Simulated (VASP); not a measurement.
Level of theory: r2SCAN meta-GGA, VASP's PBE PAW potentials (set 64) (plane waves; VASP).

A VASP calculation is set up with these files.

File KPOINTS:
```
K-points
0
Gamma
9 9 6
```

INCAR:
```
ALGO  =  Normal
EDIFF  =  1E-6
EDIFFG  =  -0.02
ENCUT  =  400
IBRION  =  2
ISIF  =  3
ISMEAR  =  1
ISPIN  =  2
LASPH  =  T
LCHARG  =  F
LMAXMIX  =  4
LMIXTAU  =  T
LORBIT  =  10
LREAL  =  F
LWAVE  =  F
METAGGA  =  R2SCAN
NELM  =  100
NSW  =  60
PREC  =  Accurate
SIGMA  =  0.1
SYSTEM  =  Fe3Si
```

**POSCAR**
```
Fe3Si
1
    2.9719701711     0.0000000000     0.0000000000
    0.0000000000     2.9719701711     0.0000000000
   -0.0000000000     0.0000000000     5.1897551043
Fe Si
3 1
Direct
  0.5000000000   0.5000000000   0.7623416605
  0.5000000000   0.5000000000   0.2376583395
  0.0000000000   0.0000000000   0.5000000000
  0.0000000000   0.0000000000   0.0000000000
```

POTCAR, in this order: Fe Si (PBE.64 set). Program: vasp_std. The INCAR's line for the spin-polarised start is left out here.

The run wrote:

**OSZICAR**
```
       N       E                     dE             d eps       ncg     rms          rms(c)
DAV:   1     0.146757037252E+03    0.14676E+03   -0.10442E+04  5288   0.128E+03
DAV:   2    -0.491889900118E+02   -0.19595E+03   -0.18515E+03  5280   0.306E+02
DAV:   3    -0.585766442098E+02   -0.93877E+01   -0.88709E+01  6084   0.888E+01
DAV:   4    -0.588098398777E+02   -0.23320E+00   -0.23207E+00  6632   0.127E+01
DAV:   5    -0.588165791753E+02   -0.67393E-02   -0.67372E-02  6554   0.191E+00    0.241E+01
DAV:   6    -0.548328827184E+02    0.39837E+01   -0.58093E+01  6454   0.123E+02    0.199E+01
DAV:   7    -0.525558197377E+02    0.22771E+01   -0.10623E+01  6642   0.693E+01    0.123E+01
DAV:   8    -0.528157614413E+02   -0.25994E+00   -0.54656E+00  6586   0.535E+01    0.107E+01
DAV:   9    -0.524317742180E+02    0.38399E+00   -0.17966E+00  7330   0.330E+01    0.374E+00
DAV:  10    -0.524241444542E+02    0.76298E-02   -0.27801E-01  6558   0.761E+00    0.134E+00
DAV:  11    -0.524260116481E+02   -0.18672E-02   -0.31320E-02  6494   0.221E+00    0.716E-01
DAV:  12    -0.524262060911E+02   -0.19444E-03   -0.63758E-03  7186   0.103E+00    0.302E-01
DAV:  13    -0.524263653085E+02   -0.15922E-03   -0.11478E-03  7222   0.352E-01    0.107E-01
DAV:  14    -0.524264373167E+02   -0.72008E-04   -0.34947E-04  7504   0.266E-01    0.852E-02
DAV:  15    -0.524264144440E+02    0.22873E-04   -0.97228E-05  6854   0.212E-01    0.272E-02
DAV:  16    -0.524264173307E+02   -0.28867E-05   -0.19482E-05  6426   0.512E-02    0.992E-03
DAV:  17    -0.524264178701E+02   -0.53936E-06   -0.11505E-06  3420   0.179E-02
   1 F= -.52426418E+02 E0= -.52426804E+02  d E =-.524264E+02  mag=     7.1158
       N       E                     dE             d eps       ncg     rms          rms(c)
DAV:   1    -0.524275895733E+02   -0.11722E-02   -0.15981E-01  5526   0.278E+00    0.366E-01
DAV:   2    -0.524289985058E+02   -0.14089E-02   -0.13810E-02  8170   0.259E+00    0.601E-01
DAV:   3    -0.524275384940E+02    0.14600E-02   -0.79315E-03  7262   0.236E+00    0.213E-01
DAV:   4    -0.524274597893E+02    0.78705E-04   -0.66249E-04  7992   0.510E-01    0.937E-02
DAV:   5    -0.524274485707E+02    0.11219E-04   -0.15959E-04  7880   0.190E-01    0.304E-02
DAV:   6    -0.524274499088E+02   -0.13381E-05   -0.23991E-05  6478   0.825E-02    0.119E-02
DAV:   7    -0.524274504393E+02   -0.53053E-06   -0.18441E-06  3568   0.159E-02
   2 F= -.52427450E+02 E0= -.52427911E+02  d E =-.103257E-02  mag=     7.1091
       N       E                     dE             d eps       ncg     rms          rms(c)
DAV:   1    -0.524275278587E+02   -0.77950E-04   -0.15238E-02  5532   0.859E-01    0.112E-01
DAV:   2    -0.524276462426E+02   -0.11838E-03   -0.12271E-03  8190   0.763E-01    0.175E-01
DAV:   3    -0.524275277978E+02    0.11844E-03   -0.71011E-04  7258   0.705E-01    0.684E-02
DAV:   4    -0.524275182954E+02    0.95024E-05   -0.64948E-05  7974   0.169E-01    0.291E-02
DAV:   5    -0.524275175832E+02    0.71225E-06   -0.14856E-05  7806   0.552E-02    0.932E-03
DAV:   6    -0.524275178701E+02   -0.28697E-06   -0.18832E-06  3752   0.237E-02
   3 F= -.52427518E+02 E0= -.52427998E+02  d E =-.110000E-02  mag=     7.1069
```

OUTCAR:
```
------------------------ aborting loop because EDIFF is reached ----------------------------------------
  FORCE on cell =-STRESS in cart. coord.  units (eV):
  Direction    XX          YY          ZZ          XY          YZ          ZX
  --------------------------------------------------------------------------------------
  Total        0.0532553      0.0532553      0.0555094      0.0000000      0.0000000      0.0000000
  in kB        1.8633725      1.8633725      1.9422404      0.0000000      0.0000000      0.0000000
  external PRESSURE =       1.8896618 kB  Pullay stress =       0.0000000 kB
  volume of cell :       45.79
      direct lattice vectors                 reciprocal lattice vectors
     2.976961440  0.000000000 -0.000000000     0.335912984  0.000000000  0.000000000
     0.000000000  2.976961440  0.000000000     0.000000000  0.335912984  0.000000000
     0.000000000  0.000000000  5.166868106     0.000000000  0.000000000  0.193540841
 POSITION                                       TOTAL-FORCE (eV/Angst)
 -----------------------------------------------------------------------------------
      1.48848      1.48848      3.93475         0.000000      0.000000     -0.010921
      1.48848      1.48848      1.23211         0.000000      0.000000      0.010921
      0.00000      0.00000      2.58343         0.000000      0.000000     -0.000000
      0.00000      0.00000     -0.00000         0.000000      0.000000     -0.000000
 -----------------------------------------------------------------------------------
    total drift:                               -0.000000     -0.000000      0.000000
  FREE ENERGIE OF THE ION-ELECTRON SYSTEM (eV)
  ---------------------------------------------------
  free  energy   TOTEN  =       -52.4275178701 eV

  energy  without entropy=      -52.4289567661  energy(sigma->0) =      -52.42799750

 total charge

# of ion       s       p       d       tot
------------------------------------------
    1        0.467   0.596   6.325   7.388
    2        0.467   0.596   6.325   7.388
    3        0.469   0.566   6.179   7.214
    4        0.713   0.920   0.000   1.633
--------------------------------------------------
tot          2.116   2.678  18.829  23.623

 magnetization (x)

# of ion       s       p       d       tot
------------------------------------------
    1        0.001  -0.043   2.342   2.300
    2        0.001  -0.043   2.342   2.300
    3        0.004  -0.060   2.862   2.805
    4       -0.019  -0.081   0.000  -0.100
--------------------------------------------------
tot         -0.014  -0.227   7.545   7.304

 reached required accuracy - stopping structural energy minimisation
```
(Selected blocks of OUTCAR.)

File CONTCAR:
```
Fe3Si
   1.00000000000000
     2.9769614402721891    0.0000000000000000   -0.0000000000000000
     0.0000000000000000    2.9769614402721891    0.0000000000000000
     0.0000000000000000    0.0000000000000000    5.1668681057112682
  Fe              Si
     3     1
Direct
     0.5000000000000000    0.5000000000000000    0.7615356874881691
     0.5000000000000000    0.5000000000000000    0.2384643125118308
     0.0000000000000000    0.0000000000000000    0.5000000000000000
     0.0000000000000000    0.0000000000000000    0.0000000000000000
```

The run has a spin-polarised start.

The structure comes from a computed database's Fe3Si entry (P4/mmm); how it stands against other phases isn't given here. This run relaxes it. Symmetry was kept, so distortions that lower it aren't found. The start is the result of an earlier pass.
